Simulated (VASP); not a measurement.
Calculation: PBE GGA, VASP's PBE PAW potentials (set 64) (plane waves; VASP 6.6.1).

The input files of a VASP run:

**KPOINTS**
```
Automatic
0
gamma
 14 14 3
```

### INCAR
```
! general
SYSTEM   =  MoSe2
PREC     =  Accurate
ENCUT    =  400
LREAL    =  .FALSE.
LASPH    =  .TRUE.
NBANDS   =  93

! electronic loop
EDIFF    =  1E-7
NELM     =  100
ALGO     =  Normal
LMAXMIX  =  4

! smearing
ISMEAR   =  0
SIGMA    =  0.01

! functional
GGA      =  PE

! output
LWAVE    =  .FALSE.
LCHARG   =  .FALSE.
NEDOS    =  1001

! other
LOPTICS  =  .TRUE.
CSHIFT   =  0.1
```

### POSCAR
```
MoSe2
3.3201040
  0.4999998793  -0.8660253252   0.0000000000
  0.4999998793   0.8660253252   0.0000000000
  0.0000000000   0.0000000000   4.2289621676
Mo Se
2 4
Cartesian
  0.4999998793   0.2886756857   1.0572405419
  0.4999998793  -0.2886756857   3.1717216257
  0.4999998793   0.2886756857   3.6750752213
  0.4999998793  -0.2886756857   1.5605941375
  0.4999998793  -0.2886756857   0.5538869463
  0.4999998793   0.2886756857   2.6683680301
```

POTCAR, in this order: Mo_sv Se (PBE.64 set). Program: vasp_std.

Output

OSZICAR:
```
       N       E                     dE             d eps       ncg     rms          rms(c)
DAV:   1     0.428453239072E+03    0.42845E+03   -0.20074E+04  9264   0.419E+02
DAV:   2    -0.258496996180E+02   -0.45430E+03   -0.43346E+03 10361   0.166E+02
DAV:   3    -0.419468570405E+02   -0.16097E+02   -0.15871E+02 10632   0.314E+01
DAV:   4    -0.420407211071E+02   -0.93864E-01   -0.93841E-01 10360   0.242E+00
DAV:   5    -0.420414351563E+02   -0.71405E-03   -0.71403E-03 10328   0.195E-01    0.241E+01
DAV:   6    -0.408273832245E+02    0.12141E+01   -0.22872E+00 10068   0.712E+00    0.753E+00
DAV:   7    -0.404265470723E+02    0.40084E+00   -0.24564E+00  9519   0.493E+00    0.739E+00
DAV:   8    -0.399691627617E+02    0.45738E+00   -0.27925E-01  9657   0.242E+00    0.960E-01
DAV:   9    -0.399681653701E+02    0.99739E-03   -0.37558E-02 10174   0.434E-01    0.606E-01
DAV:  10    -0.399686340886E+02   -0.46872E-03   -0.78721E-04  9889   0.102E-01    0.177E-01
DAV:  11    -0.399688858837E+02   -0.25180E-03   -0.27526E-04  9963   0.414E-02    0.378E-02
DAV:  12    -0.399688985480E+02   -0.12664E-04   -0.20565E-05 10342   0.129E-02    0.228E-02
DAV:  13    -0.399689087426E+02   -0.10195E-04   -0.69860E-06  9819   0.760E-03    0.828E-03
DAV:  14    -0.399689099237E+02   -0.11811E-05   -0.13016E-06 10400   0.272E-03    0.282E-03
DAV:  15    -0.399689102134E+02   -0.28968E-06   -0.34578E-07  9328   0.121E-03    0.133E-03
DAV:  16    -0.399689102230E+02   -0.96506E-08   -0.19127E-08  9427   0.344E-04
   1 F= -.39968910E+02 E0= -.39968910E+02  d E =-.179658E-40
 imaginary and real dielectric function
```

OUTCAR:
```
------------------------ aborting loop because EDIFF is reached ----------------------------------------
  FORCE on cell =-STRESS in cart. coord.  units (eV):
  Direction    XX          YY          ZZ          XY          YZ          ZX
  --------------------------------------------------------------------------------------
  Total       -0.0364689     -0.0364689      0.0027688      0.0000000      0.0000000      0.0000000
  in kB       -0.4359266     -0.4359267      0.0330964      0.0000000      0.0000000      0.0000000
  external PRESSURE =      -0.2795857 kB  Pullay stress =       0.0000000 kB
  volume of cell :      134.04
      direct lattice vectors                 reciprocal lattice vectors
     1.660051599 -2.875294146  0.000000000     0.301195457 -0.173895252  0.000000000
     1.660051599  2.875294146  0.000000000     0.301195457  0.173895252  0.000000000
     0.000000000  0.000000000 14.040594208     0.000000000  0.000000000  0.071222057
  FREE ENERGIE OF THE ION-ELECTRON SYSTEM (eV)
  ---------------------------------------------------
  free  energy   TOTEN  =       -39.9689102230 eV

  energy  without entropy=      -39.9689102230  energy(sigma->0) =      -39.96891022

 plasma frequency squared (from intraband transitions) (eV^2)
  --------------------------------------------------------------------------------------
       0.000       0.000       0.000
       0.000       0.000       0.000
       0.000      -0.000       0.000

 plasma frequency squared (from interband transitions, int dw w eps(2)(w)) (eV^2)
  --------------------------------------------------------------------------------------
     456.585       0.000      -0.000       0.000      -0.000       0.000
      -0.000      -0.000     456.585       0.000      -0.000      -0.000
      -0.000      -0.000      -0.000       0.000     459.438       0.000
```
(Selected blocks of OUTCAR.)

### OUTCAR
```
 val. band max:        5.0998096998   @ k =   0.0000   0.0000   0.0000

 cond. band min:       6.3089838159   @ k =   0.2143   0.1429   0.0000


 Fermi energy:         5.1905102197

 k-point     1 :       0.0000    0.0000    0.0000
  band No.  band energies     occupation
      1     -55.8806      2.00000
      2     -55.8806      2.00000
      3     -30.0268      2.00000
      4     -30.0261      2.00000
      5     -29.8661      2.00000
      6     -29.8661      2.00000
      7     -29.8661      2.00000
      8     -29.8661      2.00000
      9      -9.2499      2.00000
     10      -9.1519      2.00000
     11      -8.2842      2.00000
     12      -8.1328      2.00000
     13      -0.6988      2.00000
     14      -0.1400      2.00000
     15       2.4449      2.00000
     16       2.8328      2.00000
     17       2.8328      2.00000
     18       2.8375      2.00000
     19       2.8375      2.00000
     20       3.8009      2.00000
     21       3.8009      2.00000
     22       3.8146      2.00000
     23       3.8147      2.00000
     24       3.9491      2.00000
     25       4.3934      2.00000
     26       5.0998      2.00000
     27       7.7673      0.00000
     28       7.7674      0.00000
     29       7.7901      0.00000
     30       7.7902      0.00000
     31       7.9787      0.00000
     32       7.9787      0.00000
     33       8.0441      0.00000
     34       8.0441      0.00000
     35      10.2399      0.00000
     36      10.9299      0.00000
     37      12.6488      0.00000
     38      13.0903      0.00000
     39      13.2949      0.00000
     40      13.7353      0.00000
     41      15.6742      0.00000
     42      15.6742      0.00000
     43      15.8880      0.00000
     44      15.8881      0.00000
     45      16.3846      0.00000
     46      17.3064      0.00000
     47      17.6303      0.00000
     48      17.6303      0.00000
     49      17.9079      0.00000
     50      17.9079      0.00000
     51      17.9299      0.00000
...
```

The dielectric response may not be converged in the k-mesh; for small gaps it tends to come out too large. Without a dispersion term in the relaxation, distances and binding between the weakly bound layers, chains or molecules are unreliable, and so is what depends on them.

The compound is MoSe2 in the 2H layered structure. It was relaxed first, which changed the volume by +11 %.
